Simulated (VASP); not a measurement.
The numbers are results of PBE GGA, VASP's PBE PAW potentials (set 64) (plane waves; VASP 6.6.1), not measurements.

A VASP calculation is set up with these files.

INCAR:
```
LMAXMIX = 6
ENCUT = 400   ! plane-wave cut-off (eV)
LASPH = .True.   ! aspherical one-centre terms
LCHARG = .False.
LREAL = .False.   ! projection in real space or not
ISIF = 2   ! forces and stress, cell fixed
SYSTEM = Al3Pt2
PREC = Accurate
SIGMA = 0.1
EDIFF = 1E-6   ! SCF stop (eV)
ADDGRID = .True.
ALGO = Normal
NELM = 100   ! most electronic steps
ISMEAR = 1   ! Methfessel-Paxton
LWAVE = .False.
GGA = PE
```

POSCAR:
```
Al3Pt2
4.207140
  1.0000000000   0.0000000000   0.0000000000
 -0.5000000000   0.8660253759   0.0000000000
  0.0000000000   0.0000000000   1.2333699378
Al Pt
3 2
Cartesian
  0.0000000000   0.0000000000   0.0000000000
 -0.0000005000   0.5773505393   0.7977806768
  0.5000005000   0.2886748366   0.4355892609
 -0.0000005000   0.5773505393   0.2048997478
  0.5000005000   0.2886748366   1.0284701900
```

File KPOINTS:
```
Automatic mesh
0
Gamma
8 8 6
0 0 0
```

POTCAR, in this order: Al Pt (PBE.64 set). Program: vasp_std.

Output

**OSZICAR**
```
       N       E                     dE             d eps       ncg     rms          rms(c)
DAV:   1     0.100167567056E+03    0.10017E+03   -0.10709E+04  1824   0.110E+03
DAV:   2    -0.259983299869E+02   -0.12617E+03   -0.12162E+03  2316   0.218E+02
DAV:   3    -0.296930193840E+02   -0.36947E+01   -0.36639E+01  2162   0.376E+01
DAV:   4    -0.297404044657E+02   -0.47385E-01   -0.47165E-01  2426   0.453E+00
DAV:   5    -0.297407932430E+02   -0.38878E-03   -0.38872E-03  2210   0.438E-01    0.140E+01
DAV:   6    -0.286048846719E+02    0.11359E+01   -0.80776E+00  1948   0.215E+01    0.446E+00
DAV:   7    -0.284189382346E+02    0.18595E+00   -0.73262E-01  1932   0.636E+00    0.288E+00
DAV:   8    -0.283573758054E+02    0.61562E-01   -0.73200E-02  2110   0.221E+00    0.521E-01
DAV:   9    -0.283561528290E+02    0.12230E-02   -0.81488E-03  2126   0.701E-01    0.232E-01
DAV:  10    -0.283563658833E+02   -0.21305E-03   -0.11756E-03  1990   0.257E-01    0.409E-02
DAV:  11    -0.283563355694E+02    0.30314E-04   -0.12740E-04  2136   0.891E-02    0.129E-02
DAV:  12    -0.283563394893E+02   -0.39199E-05   -0.16609E-05  2020   0.274E-02    0.519E-03
DAV:  13    -0.283563386284E+02    0.86088E-06   -0.36310E-06  1714   0.146E-02
   1 F= -.28356339E+02 E0= -.28356913E+02  d E =0.172446E-02
```

**OUTCAR**
```
------------------------ aborting loop because EDIFF is reached ----------------------------------------
  FORCE on cell =-STRESS in cart. coord.  units (eV):
  Direction    XX          YY          ZZ          XY          YZ          ZX
  --------------------------------------------------------------------------------------
  Total        1.8102110      1.8102109      1.9590514      0.0000000      0.0000000      0.0000000
  in kB       36.4632107     36.4632083     39.4613143      0.0000000      0.0000000      0.0000000
  external PRESSURE =      37.4625778 kB  Pullay stress =       0.0000000 kB
  volume of cell :       79.54
      direct lattice vectors                 reciprocal lattice vectors
     4.207140000  0.000000000  0.000000000     0.237691163  0.137231061  0.000000000
    -2.103570000  3.643490000  0.000000000     0.000000000  0.274462123  0.000000000
     0.000000000  0.000000000  5.188960000     0.000000000  0.000000000  0.192716845
 POSITION                                       TOTAL-FORCE (eV/Angst)
 -----------------------------------------------------------------------------------
      0.00000      0.00000      0.00000        -0.000000      0.000000     -0.000000
     -0.00000      2.42899      3.35637        -0.000000      0.000000     -0.040025
      2.10357      1.21450      1.83259        -0.000000      0.000000      0.040025
     -0.00000      2.42899      0.86204         0.000000     -0.000000     -0.004468
      2.10357      1.21450      4.32692        -0.000000      0.000000      0.004468
 -----------------------------------------------------------------------------------
    total drift:                                0.000000     -0.000000      0.000000
  FREE ENERGIE OF THE ION-ELECTRON SYSTEM (eV)
  ---------------------------------------------------
  free  energy   TOTEN  =       -28.3563386284 eV

  energy  without entropy=      -28.3580630899  energy(sigma->0) =      -28.35691345
```
(Selected blocks of OUTCAR.)

The structure comes from a computed database's Al3Pt2 entry (P-3m1); how it stands against other phases isn't given here. The cell was not relaxed at this level. The run is one of a series of settings (ADDGRID = .TRUE. against the base run), some of them coarse on purpose. The electron count is odd and the run is not spin-polarised, which forces a metal.
